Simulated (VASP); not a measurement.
OSZICAR of a VASP run on I (atoms displaced from the space group 64 structure):

OSZICAR:
```
       N       E                     dE             d eps       ncg     rms          rms(c)
DAV:   1     0.116220570054E+03    0.11622E+03   -0.68569E+03  4032   0.667E+02
DAV:   2     0.137063004576E+01   -0.11485E+03   -0.11322E+03  5890   0.147E+02
DAV:   3    -0.600145188312E+01   -0.73721E+01   -0.73653E+01  4588   0.450E+01
DAV:   4    -0.615954393940E+01   -0.15809E+00   -0.15806E+00  5528   0.793E+00
DAV:   5    -0.616196350868E+01   -0.24196E-02   -0.24195E-02  4618   0.770E-01    0.933E+00
DAV:   6    -0.598293393281E+01    0.17903E+00   -0.16361E-01  4378   0.212E+00    0.628E+00
DAV:   7    -0.593284425734E+01    0.50090E-01   -0.39729E-01  4286   0.329E+00    0.592E-01
DAV:   8    -0.592336032383E+01    0.94839E-02   -0.52366E-02  4202   0.124E+00    0.389E-01
DAV:   9    -0.592343423238E+01   -0.73909E-04   -0.14305E-03  4436   0.241E-01    0.112E-01
DAV:  10    -0.592350588051E+01   -0.71648E-04   -0.18764E-04  4480   0.861E-02    0.319E-02
DAV:  11    -0.592351896856E+01   -0.13088E-04   -0.20564E-05  4774   0.292E-02    0.145E-02
DAV:  12    -0.592352107733E+01   -0.21088E-05   -0.19062E-06  2610   0.893E-03    0.572E-03
DAV:  13    -0.592352209381E+01   -0.10165E-05   -0.11706E-06  2476   0.709E-03    0.394E-03
DAV:  14    -0.592352207128E+01    0.22527E-07   -0.14183E-07  2312   0.261E-03
   1 F= -.59235221E+01 E0= -.59340126E+01  d E =0.314716E-01
```

**Question.** Which electronic solver shows in the log?

**Answer.** It is blocked Davidson (ALGO = Normal, or the opening steps of other solvers). The INCAR had ALGO = Normal.

**Question.** Can the final energy be trusted as converged?

**Answer.** Only as self-consistent at these settings: the electronic loop met its threshold, which doesn't show convergence with cutoff, k-mesh or smearing. It stopped with EDIFF = 1E-6, NELM = 100 (PBE GGA, plane waves, VASP's PBE PAW potentials (set 64)).

The structure is a typed I crystal. The cell was not relaxed at this level, atoms are displaced from their ideal sites. The run is one of a series of settings (ENCUT = 240, ISMEAR = 1, SIGMA = 0.272, KPOINTS 6×6×6 Γ-centred mesh against the base run), some of them coarse on purpose.
